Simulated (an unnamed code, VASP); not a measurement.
# NiTe2 (2H NiTe2 monolayer): VASP beside the unnamed code

One calculation is typed for both programs; each brings its own data sets. How far apart do they land? Of the first pair: The structure shown is the start of the unnamed-code relaxation below; VASP solves that cell, so the two are compared at the walk's first step.

Method: plane waves, with VASP 6.6.1 beside it; PBE, in the unnamed code.

## 1. The structure

The cell holds 3 atoms: 1 Ni and 2 Te. Cell: a = 3.690 Å, b = 3.690 Å, c = 16.390 Å, α = 90.0°, β = 90.0°, γ = 120.0°. As first built, before any earlier steps moved the atoms or strained the cell (in the runner's words): own sheet built from covalent radii; start for a relaxation. Vacuum lies along c.

## 2. The unnamed code: relaxation, PBE

The unnamed code runs on its PAW soft_1 files.

The two programs are compared at the cell with which this relaxation starts, whose forces are those of its first step.

input.yaml reads:

```yaml
crystal:
  lattice:
    - [3.6901023041, 0.0, 0.0]
    - [-1.8450511521, 3.1957223379, 0.0]
    - [0.0, 0.0, 16.39]
  atoms:
    - { symbol: Ni, position: [0.0, 0.0, 0.5] }
    - { symbol: Te, position: [0.3333333333, 0.6666666667, 0.5907496882] }
    - { symbol: Te, position: [0.3333333333, 0.6666666667, 0.4092503118] }
kpoints:
  mp_grid: { grid: [8, 8, 1] }
scf:
  occupations: { method: fermi_dirac, width: 0.05 }
  max_iter: 100
  lower_state_search: "off"
hamiltonian:
  xc: pbe
  pseudopotentials: { kind: paw, paw: { folder: soft_1 } }
relax:
  adjacent_minimum: "off"
  f_tol: 0.01
  max_steps: 60
  cell: { fix: [c, alpha, beta] }
```

The run is started by

```sh
dft run input.yaml --threads 4 --pin off --max-ram 10240MiB --backend cpu --events-out ev --progress --plain --runs-dir out
```

Numbers of over 12 decimals in the logs are rounded to 6 here.

The log of the run:

```text
Engine: dft, x86_64-unknown-linux-gnu
Pseudopotentials: kind: paw
Pseudopotential: Ni, paw, valence charge 18, recommended cutoff 420 eV (normal), soft_1/Ni.paw
Pseudopotential: Te, paw, valence charge 16, recommended cutoff 420 eV (normal), soft_1/Te.paw
Functional definition: PBE
  parameter kappa = 0.804
  parameter beta = 0.066725
  exchange = pbe_x(kappa = kappa, mu = beta*pi^2/3)
  correlation = pbe_c(beta = beta)
Crystal: 3 atoms, lattice volume = 193.280 Å³
Basis set: ecut = 420 eV, 3775 PW (Γ), exchange–correlation on 50×50×240 points (8 copies of the dense FFT grid, shifted against one another)
Bands: 30, of which v1, the nominal top of the filled ones, is band 25 counted from 1 (24 counted from 0)
Symmetry: 12 space group operations
Space group: P-6m2 (ITA 187), of the structure as read, at distance tolerance 5.8e-5 Å
k-points: 10 of 64 (time reversal used)
Non-local potential: Ni, projectors of the file, l = 0: 3, l = 1: 2, l = 2: 3, l = 3: 1
Non-local potential: Te, projectors of the file, l = 0: 2, l = 1: 2, l = 2: 2, l = 3: 1
PAW form: soft (Blöchl's): semilocal exchange-correlation on the pseudo side does not see the compensation charge
PAW one-centre angular grid: Ni, 590 points (default); XC on 64 Gauss nodes
PAW one-centre angular grid: Te, 590 points (default); XC on 64 Gauss nodes
Initial density: superposition of atomic densities (neutral atoms: chi_scale 0, normalization atom)
Initial wavefunctions: pseudopotential atomic-orbital guess
Functional: x = pbe(κ = 0.804, μ = 0.219515), c = pbe(β = 0.066725)
SCF iter   1: F=—  HF=-19802.654186 eV  |F-HF|=—  |Δ(HF+E_count)|=         —  Δρ=9.52e-2  dr2=2.04e1  ethr=3.10e-3  ⟨swp⟩=10.7  Hψ=1622  notcnv=0
preconditioner: auto → LDOS  [insulator: Δε(μ)=0.160 eV  Ē_g=8.680 eV  σ=0.050 eV  W_gap=0.56  n_scr=40 (ndim 8)  ℏωp=12.5 eV  f_vac=0.592  D(μ)=1.04/eV (n_scr^D=4)  ε∞_Penn≈3.1  β→1.0]
SCF iter   2: F=—  HF=-19879.996042 eV  |F-HF|=—  |Δ(HF+E_count)|=    7.73e1  Δρ=6.60e-1  dr2=9.65e2  ethr=3.10e-3  ⟨swp⟩=7.8  Hψ=1167  notcnv=0  defer=2  recentre
SCF iter   3: F=—  HF=-19800.481059 eV  |F-HF|=—  |Δ(HF+E_count)|=    7.95e1  Δρ=2.83e-2  dr2=3.25e0  ethr=3.10e-3  ⟨swp⟩=5.6  Hψ=1018  notcnv=0
SCF iter   4: F=—  HF=-19800.107520 eV  |F-HF|=—  |Δ(HF+E_count)|=   3.74e-1  Δρ=2.36e-2  dr2=8.16e-1  ethr=3.10e-3  ⟨swp⟩=3.2  Hψ=535  notcnv=0  defer=1
SCF iter   5: F=—  HF=-19800.051564 eV  |F-HF|=—  |Δ(HF+E_count)|=   5.60e-2  Δρ=1.24e-2  dr2=2.10e-1  ethr=1.63e-3  ⟨swp⟩=2.2  Hψ=481  notcnv=0  defer=1
SCF iter   6: F=—  HF=-19800.029169 eV  |F-HF|=—  |Δ(HF+E_count)|=   2.24e-2  Δρ=2.19e-3  dr2=1.95e-2  ethr=4.19e-4  ⟨swp⟩=2.8  Hψ=395  notcnv=0  defer=1
SCF iter   7: F=—  HF=-19800.026461 eV  |F-HF|=—  |Δ(HF+E_count)|=   2.71e-3  Δρ=2.75e-3  dr2=2.91e-2  ethr=3.90e-5  ⟨swp⟩=2.9  Hψ=441  notcnv=0  defer=1
SCF iter   8: F=—  HF=-19800.024093 eV  |F-HF|=—  |Δ(HF+E_count)|=   2.37e-3  Δρ=9.49e-4  dr2=3.82e-3  ethr=3.90e-5  ⟨swp⟩=2.1  Hψ=346  notcnv=0  defer=1
SCF iter   9: F=—  HF=-19800.023588 eV  |F-HF|=—  |Δ(HF+E_count)|=   5.05e-4  Δρ=4.86e-4  dr2=3.75e-4  ethr=7.64e-6  ⟨swp⟩=3.0  Hψ=469  notcnv=0  defer=1
SCF iter  10: F=—  HF=-19800.023658 eV  |F-HF|=—  |Δ(HF+E_count)|=   7.04e-5  Δρ=5.84e-5  dr2=6.80e-6  ethr=7.51e-7  ⟨swp⟩=2.9  Hψ=435  notcnv=0  defer=1
SCF iter  11: F=—  HF=-19800.023665 eV  |F-HF|=—  |Δ(HF+E_count)|=   6.98e-6  Δρ=1.75e-5  dr2=4.81e-7  ethr=1.36e-8  ⟨swp⟩=2.1  Hψ=424  notcnv=0  defer=1
SCF iter  12: F=-19800.023665 eV  HF=-19800.023665 eV  |F-HF|=5.93e-9  |Δ(HF+E_count)|=  5.86e-10  Δρ=2.19e-6  dr2=7.45e-9  ethr=2.00e-10  ⟨swp⟩=5.7  Hψ=1168  notcnv=0
SCF 1 converged in 12 iterations: F = -19800.023665 eV  dr2 = 7.45e-9
  greatest PAW one-centre occupation: 1.001 electrons in one spin orbital (limit 2), on the Ni atom at site 0 (counted from 0), in its partial waves of l = 1
relax step   1: F+E_penalty+E_count = -19800.02366530 eV  Δ(F+E_penalty+E_count) = +0.000e0 eV  max|allowed force component| = 1.443e-1 eV/Å  Δτ_max = 0.0000 Å  P = -0.043 GPa  Ω = 193.280 Å³  fix = [c, alpha, beta]  reactions: c -0.356 GPa  (12 SCF iters, dr2 threshold 1.00e-7 eV, accepted)
[...]
relax step   2: F+E_penalty+E_count = -19800.02744603 eV  Δ(F+E_penalty+E_count) = -3.781e-3 eV  max|allowed force component| = 1.563e-1 eV/Å  Δτ_max = 0.0420 Å  P = +0.317 GPa  Ω = 196.417 Å³  energy of the carried Pulay correction = -3.133e-4 eV  fix = [c, alpha, beta]  reactions: c +0.368 GPa  (6 SCF iters, dr2 threshold 3.00e-7 eV, accepted)
[...]
relax step   3: F+E_penalty+E_count = -19800.02953556 eV  Δ(F+E_penalty+E_count) = -2.090e-3 eV  max|allowed force component| = 1.464e-2 eV/Å  Δτ_max = 0.0123 Å  P = +0.084 GPa  Ω = 196.423 Å³  energy of the carried Pulay correction = -3.139e-4 eV  fix = [c, alpha, beta]  reactions: c +0.035 GPa  (5 SCF iters, dr2 threshold 3.00e-7 eV, accepted)
[...]
relax step   4: F+E_penalty+E_count = -19800.02977216 eV  Δ(F+E_penalty+E_count) = -2.366e-4 eV  max|allowed force component| = 2.947e-4 eV/Å  Δτ_max = 0.0019 Å  P = +0.020 GPa  Ω = 197.206 Å³  energy of the carried Pulay correction = -3.912e-4 eV  fix = [c, alpha, beta]  reactions: c -0.001 GPa  (5 SCF iters, dr2 threshold 2.94e-8 eV, accepted)
[...]
relax step   5: F+E_penalty+E_count = -19800.03013310 eV  Δ(F+E_penalty+E_count) = -3.609e-4 eV  max|allowed force component| = 4.752e-4 eV/Å  Δτ_max = 0.0000 Å  P = +0.020 GPa  Ω = 197.206 Å³  fix = [c, alpha, beta]  reactions: c -0.001 GPa  stress off target by 2.99e-2 GPa on what of the cell is left free  SCF on the basis re-selected at this cell (its energy is not comparable with the rows above)  (8 SCF iters)
basis re-selected at this cell: Δ(F+E_penalty+E_count) = -3.609e-4 eV, ΔP = -0.001 GPa vs the last step (what re-selecting the basis moved, of the pressure what is left beyond the Pulay correction that the steps carried, after the strain that the cell walked since its last selection, with what the two solves' SCF thresholds leave and, on support functions, any second-order correction that the steps lacked; it is no m [...]
SCF converged after 8 iterations
Free energy (F): -19800.030133 eV
Harris-Foulkes:  -19800.030133 eV  (|F-HF|=1.09e-11)
Internal energy: -19800.014234 eV  (E = F + TS)
E sigma→0 (E₀):  -19800.022183 eV
Entropy (-TS):   -0.015900 eV (-5.300 meV/atom)
Fermi energy:    1.693370 eV
--- Per-component energies (eV) ---
  E_band       = -1349.226112
  E_kinetic    = 685.148796
  E_local      = -34355.263977  (includes V_loc(G=0)·N_el)
  E_nonlocal   = 14.325652
  E_hartree    = 17024.372913
  E_xc         = -357.199496
  E_vxc        = -348.632250  (∫ρ·V_xc dr)
  E_paw        = -11000.726920  (= ΣΔE_a)
  E_vpaw       = -1393.551298  (= ΣTr[D̂ρ^β])
  E_aug_tail   = 0.001095  (compensation charges beyond the density's cutoff)
  E_ewald      = 8189.327703
  E_smearing   = -0.015900  (= −TS)
  E_closure    = -0.000000  (closes the sum)
  Σ components = -19800.030133   (vs F -19800.030133, Δ=0.00e0)
--- Forces (eV/Å), atoms counted from 1 ---
  atom   1  Ni    -0.00000000    -0.00000000    -0.00000000
  atom   2  Te    -0.00000000    -0.00000000    -0.00047517
  atom   3  Te    -0.00000000    -0.00000000     0.00047517
  max |Σ_I F_I| component: 1.42e-16 eV/Å
--- Stress (GPa, compression-positive) ---
        0.029868      -0.000000       0.000000
       -0.000000       0.029868       0.000000
        0.000000       0.000000      -0.000810
  P = ⅓ Tr σ = 0.0196 GPa (0.196 kbar)
--- Relaxed structure (4 steps of the walk, 4 accepted, 1 SCFs on fresh bases) ---
  F+E_penalty+E_count = -19800.03013310 eV   max|allowed force component| = 4.752e-4 eV/Å   (the final SCF, on the basis selected at the relaxed cell)
  cell:  # Å, volume = 197.2057 Å³
    - [3.727391, 2.9159318556944597e-11, 0]
    - [-1.863695, 3.228015, 0]
    - [0, 0, 16.39]
  atoms:
    - { symbol: Ni, position: [0, -2.878355989888597e-17, 0.500000] }
    - { symbol: Te, position: [0.333333, 0.666667, 0.588824] }
    - { symbol: Te, position: [0.333333, 0.666667, 0.411176] }
```

Elapsed: 5.7 s, on 4 threads of Intel Xeon Platinum 8375C at 2.90GHz (Ice Lake), shared host; peak memory 0.54 GiB.

The column dr2 measures how far the density is from self-consistency, as an energy; F and HF (Harris–Foulkes) agree once it is small.

## 3. VASP: single point, PBE, start cell, pair 1

The same cell, functional, mesh and smearing now go to VASP, with its own data sets.

Lines of VASP's logs that name or quote its potential files are left out.

INCAR reads:

```
SYSTEM = NiTe2
PREC = Accurate
ENCUT = 520
EDIFF = 1E-06
NELM = 120
ISMEAR = -1
SIGMA = 0.05
LREAL = .FALSE.
ALGO = Normal
GGA = PE
NBANDS = 17
LASPH = .TRUE.
LORBIT = 11
LWAVE = .FALSE.
LCHARG = .FALSE.
ISIF = 2
GGA_COMPAT = .FALSE.
```

POSCAR reads:

```
NiTe2
1.0
    3.6901020000      0.0000000000      0.0000000000
   -1.8450510000      3.1957220000      0.0000000000
    0.0000000000      0.0000000000     16.3900000000
Ni Te
1 2
Direct
    0.0000000000      0.0000000000      0.5000000000
    0.3333334376      0.6666668753      0.5907496644
    0.3333334376      0.6666668753      0.4092503356
```

KPOINTS reads:

```
Automatic mesh
0
Gamma
8 8 1
0 0 0
```

Potentials, in the order of the species: Ni and Te (PBE family, release 64).

The run is started by

```sh
mpirun -np 1 vasp_std
```

The log of the run:

```text
[banner, memory and clock lines left out]
running    1 mpi-ranks, on    1 nodes
 distrk:  each k-point on    1 cores,    1 groups
 distr:  one band on    1 cores,    1 groups

 POSCAR found type information on POSCAR NiTe
 POSCAR found :  2 types and       3 ions
 LDA part: xc-table for (Slater+PW92), standard interpolation
 POSCAR, INCAR and KPOINTS ok, starting setup
 FFT: planning ... GRIDC
 FFT: planning ... GRID_SOFT
 FFT: planning ... GRID
 WAVECAR not read
 entering main loop
       N       E                     dE             d eps       ncg     rms          rms(c)
DAV:   1     0.129766354551E+03    0.12977E+03   -0.79990E+03   340   0.101E+03
DAV:   2    -0.159373585233E+01   -0.13136E+03   -0.12688E+03   412   0.214E+02
DAV:   3    -0.124286405986E+02   -0.10835E+02   -0.10613E+02   437   0.662E+01
DAV:   4    -0.127797132583E+02   -0.35107E+00   -0.35078E+00   492   0.117E+01
DAV:   5    -0.127837811558E+02   -0.40679E-02   -0.40679E-02   533   0.124E+00    0.132E+01
DAV:   6    -0.157988260295E+02   -0.30150E+01   -0.36270E+01   354   0.951E+01    0.187E+01
DAV:   7    -0.120761507412E+02    0.37227E+01   -0.70323E+00   431   0.665E+01    0.514E+00
DAV:   8    -0.123623456954E+02   -0.28619E+00   -0.44115E+00   459   0.321E+01    0.702E+00
DAV:   9    -0.119666742488E+02    0.39567E+00   -0.17696E+00   390   0.218E+01    0.112E+00
DAV:  10    -0.119711722982E+02   -0.44980E-02   -0.62502E-02   376   0.174E+00    0.101E+00
DAV:  11    -0.119667005905E+02    0.44717E-02   -0.12032E-02   443   0.174E+00    0.444E-01
DAV:  12    -0.119658846158E+02    0.81597E-03   -0.14456E-03   417   0.326E-01    0.155E-01
DAV:  13    -0.119656733582E+02    0.21126E-03   -0.29668E-04   433   0.152E-01    0.704E-02
DAV:  14    -0.119655843900E+02    0.88968E-04   -0.30469E-04   408   0.165E-01    0.222E-02
DAV:  15    -0.119655400219E+02    0.44368E-04   -0.14034E-04   387   0.545E-02    0.496E-02
DAV:  16    -0.119655716081E+02   -0.31586E-04   -0.25097E-05   388   0.603E-02    0.199E-02
DAV:  17    -0.119656055169E+02   -0.33909E-04   -0.40213E-06   384   0.142E-02    0.143E-02
DAV:  18    -0.119656845233E+02   -0.79006E-04   -0.10702E-05   353   0.359E-02    0.114E-02
DAV:  19    -0.119656919985E+02   -0.74752E-05   -0.15257E-06   320   0.110E-02    0.557E-03
DAV:  20    -0.119657170560E+02   -0.25058E-04   -0.13351E-06   299   0.670E-03    0.201E-03
DAV:  21    -0.119657226745E+02   -0.56185E-05   -0.30123E-07   302   0.555E-03    0.822E-04
DAV:  22    -0.119657233297E+02   -0.65520E-06   -0.53846E-08   298   0.239E-03
   1 F= -.11965723E+02 E0= -.11957448E+02  d E =-.165515E-01
```

OUTCAR, selected parts (step 3):

```text
ion  position               nearest neighbor table
   1  0.000  0.000  0.500-   2 2.60   3 2.60   2 2.60   3 2.60   2 2.60   3 2.60
   2  0.333  0.667  0.591-   1 2.60   1 2.60   1 2.60   3 2.97
   3  0.333  0.667  0.409-   1 2.60   1 2.60   1 2.60   2 2.97

  LATTYP: Found a hexagonal cell.
 ALAT       =     3.6901020000
 C/A-ratio  =     4.4416116411

 Subroutine GETGRP returns: Found 12 space group operations
 (whereof 12 operations were pure point group operations)

The static configuration has the point symmetry D_3h.

 Found     10 irreducible k-points:

   k-points           NKPTS =     10   k-points in BZ     NKDIM =     10   number of bands    NBANDS=     17

   dimension x,y,z NGX =    28 NGY =   28 NGZ =  126
   dimension x,y,z NGXF=    56 NGYF=   56 NGZF=  252

   ENCUT  =  520.0 eV  38.22 Ry    6.18 a.u.   6.86  6.86 30.47*2*pi/ulx,y,z

   NELECT =      22.0000    total number of electrons

 k-points in reciprocal lattice and weights: Automatic mesh
   0.00000000  0.00000000  0.00000000       0.016
   0.12500000 -0.00000000  0.00000000       0.094
   0.25000000 -0.00000000  0.00000000       0.094
   0.37500000 -0.00000000  0.00000000       0.094
   0.50000000 -0.00000000  0.00000000       0.047
   0.12500000  0.12500000  0.00000000       0.094
   0.25000000  0.12500000  0.00000000       0.188
   0.37500000  0.12500000  0.00000000       0.188
   0.25000000  0.25000000  0.00000000       0.094
   0.37500000  0.25000000  0.00000000       0.094

 average (electrostatic) potential at core
       1 -91.2872       2 -94.8172       3 -94.8172

 E-fermi :   0.2867

 k-point     1 :       0.0000    0.0000    0.0000
  band No.  band energies     occupation
    ...
      5      -2.5869      2.00000
      6      -2.1869      2.00000
      7      -2.1869      2.00000
      8      -1.5057      2.00000
      9      -0.8240      2.00000
     10       1.3604      0.00000
     11       1.3604      0.00000
     12       1.9398      0.00000
     13       1.9398      0.00000
     14       3.5516      0.00000
    ...

 k-point     2 :       0.1250   -0.0000    0.0000
  band No.  band energies     occupation
    ...
      5      -2.5327      2.00000
      6      -2.3536      2.00000
      7      -2.2723      2.00000
      8      -1.5553      2.00000
      9      -0.6193      2.00000
     10       0.3644      0.34875
     11       0.9391      0.00000
     12       0.9901      0.00000
     13       1.8424      0.00000
     14       3.7947      0.00000
    ...

 k-point     3 :       0.2500   -0.0000    0.0000
  band No.  band energies     occupation
    ...
      7      -2.3785      2.00000
      8      -1.7140      2.00000
      9      -0.9389      2.00000
     10      -0.6327      2.00000
     11       0.1263      1.92226
     12       0.4768      0.04368
     13       1.6493      0.00000
     14       4.2593      0.00000
     15       4.6745      0.00000
     16       5.1721      0.00000
    ...

  Total        0.1315841      0.1315841     -0.4316974     -0.0000000     -0.0000000      0.0000000
  in kB        1.0907560      1.0907559     -3.5785221     -0.0000000     -0.0000000      0.0000000
  external PRESSURE =      -0.4656701 kB  Pullay stress =       0.0000000 kB

  energy-cutoff  :      520.00
  volume of cell :      193.28
      direct lattice vectors                 reciprocal lattice vectors
     3.690102000  0.000000000  0.000000000     0.270995219  0.156459166  0.000000000
    -1.845051000  3.195722000  0.000000000     0.000000000  0.312918333  0.000000000
     0.000000000  0.000000000 16.390000000     0.000000000  0.000000000  0.061012813

 POSITION                                       TOTAL-FORCE (eV/Angst)
 -----------------------------------------------------------------------------------
      0.00000      0.00000      8.19500        -0.000000      0.000000     -0.000000
     -0.00000      2.13048      9.68239         0.000000     -0.000000     -0.144822
     -0.00000      2.13048      6.70761        -0.000000     -0.000000      0.144822
 -----------------------------------------------------------------------------------
    total drift:                                0.000000     -0.000346      0.000000

  FREE ENERGIE OF THE ION-ELECTRON SYSTEM (eV)
  ---------------------------------------------------
  free  energy   TOTEN  =       -11.9657233297 eV

  energy  without entropy=      -11.9491718577  energy(sigma->0) =      -11.95744759

 total charge
# of ion       s       p       d       tot
------------------------------------------
    1        0.419   0.466   8.421   9.307
    2        1.396   1.870   0.058   3.324
    3        1.396   1.870   0.058   3.324
--------------------------------------------------
tot          3.211   4.207   8.537  15.954

[... 3 further parts left out ...]
```

This run has no spin polarisation, so a moment on Ni, if there is one, isn't seen.

## 4. Comparison

Known differences besides the potentials themselves: the data sets hold 50 valence electrons in the unnamed code (on its PAW soft_1 files) and 22 in VASP; the cutoff is 420 eV in the unnamed code and 520 eV in VASP. Total energies have different zeros and are not compared.

Forces (eV/Å; atoms numbered as in POSCAR):

| atom | unnamed code x, y, z | VASP x, y, z |
| --- | --- | --- |
| Ni1 | 0.000, 0.000, 0.000 | 0.000, 0.000, 0.000 |
| Te2 | 0.000, 0.000, -0.144 | 0.000, 0.000, -0.145 |
| Te3 | 0.000, 0.000, 0.144 | 0.000, 0.000, 0.145 |

The forces differ by 0.2 meV/Å r.m.s., which is 0.3 % of the r.m.s. force of 0.068 eV/Å (both taken over all components). Where the cell holds vacuum, a pressure given here is an average over it and none of the material.

## 5. The unnamed code: relaxation, PBE

This run makes the geometry at which the two programs are then compared.

The structure compared here is the end of the unnamed-code relaxation.

This is the run of step 2 again, met here at its other cell.

## 6. VASP: single point, PBE, cell relaxed in part, pair 2

The same cell, functional, mesh and smearing now go to VASP, with its own data sets.

Edit INCAR of step 3 so:

```diff
@@ -2,3 +2,3 @@
 PREC = Accurate
-ENCUT = 520
+ENCUT = 600
 EDIFF = 1E-06
```

POSCAR reads:

```
NiTe2
1.0
    3.7273905403      0.0000000000      0.0000000000
   -1.8636952702      3.2280148977      0.0000000000
    0.0000000000      0.0000000000     16.3900000000
Ni Te
1 2
Direct
    0.0000000000      0.0000000000      0.5000000000
    0.3333333333      0.6666666667      0.5888236676
    0.3333333333      0.6666666667      0.4111763324
```

KPOINTS is that of step 3.

The run is started by

```sh
mpirun -np 1 vasp_std
```

The log of the run:

```text
[... set-up lines as in an earlier step ...]
 entering main loop
       N       E                     dE             d eps       ncg     rms          rms(c)
DAV:   1     0.134895847212E+03    0.13490E+03   -0.86258E+03   340   0.114E+03
DAV:   2    -0.797992381133E+00   -0.13569E+03   -0.13049E+03   394   0.217E+02
DAV:   3    -0.123491067306E+02   -0.11551E+02   -0.11406E+02   409   0.705E+01
DAV:   4    -0.127530339449E+02   -0.40393E+00   -0.40353E+00   522   0.130E+01
[...]
DAV:  20    -0.119720150073E+02   -0.25269E-04   -0.97331E-07   300   0.499E-03    0.230E-03
DAV:  21    -0.119720176785E+02   -0.26712E-05   -0.15745E-07   344   0.664E-03    0.850E-04
DAV:  22    -0.119720186040E+02   -0.92545E-06   -0.44912E-08   286   0.129E-03
   1 F= -.11972019E+02 E0= -.11964064E+02  d E =-.159085E-01
```

OUTCAR, selected parts (step 6):

```text
  Total        0.0313126      0.0313126     -0.0128185     -0.0000000      0.0000000     -0.0000000
  in kB        0.2543963      0.2543963     -0.1041426     -0.0000000      0.0000000     -0.0000000
  external PRESSURE =       0.1348833 kB  Pullay stress =       0.0000000 kB

 POSITION                                       TOTAL-FORCE (eV/Angst)
 -----------------------------------------------------------------------------------
      0.00000      0.00000      8.19500        -0.000000      0.000000      0.000000
     -0.00000      2.15201      9.65082         0.000000      0.000000     -0.001286
     -0.00000      2.15201      6.73918         0.000000      0.000000      0.001286
 -----------------------------------------------------------------------------------
    total drift:                                0.000000     -0.000000     -0.000000

  FREE ENERGIE OF THE ION-ELECTRON SYSTEM (eV)
  ---------------------------------------------------
  free  energy   TOTEN  =       -11.9720186040 eV

  energy  without entropy=      -11.9561101139  energy(sigma->0) =      -11.96406436

[... 1 part as in an earlier step ...]

[... 2 further parts left out ...]
[key lines of the parts left out:]
E-fermi :   0.2478
```

(Part 1 of 2 ends here.)

[Lines on the potential files, build, host, timing and source positions are cut from VASP's logs without a mark.]

[Logs are printed without paths, hosts, clocks, repeated set-up lines and the standing remarks that a program may print on its own settings, such as how far it seeks lower states.]

[Hosts, paths, dates, database ids (printed as entryN), source tags and the programs' standing remarks are cut or masked in the printed files.]

[VASP runs that did not converge can be left out without a line of their own.]
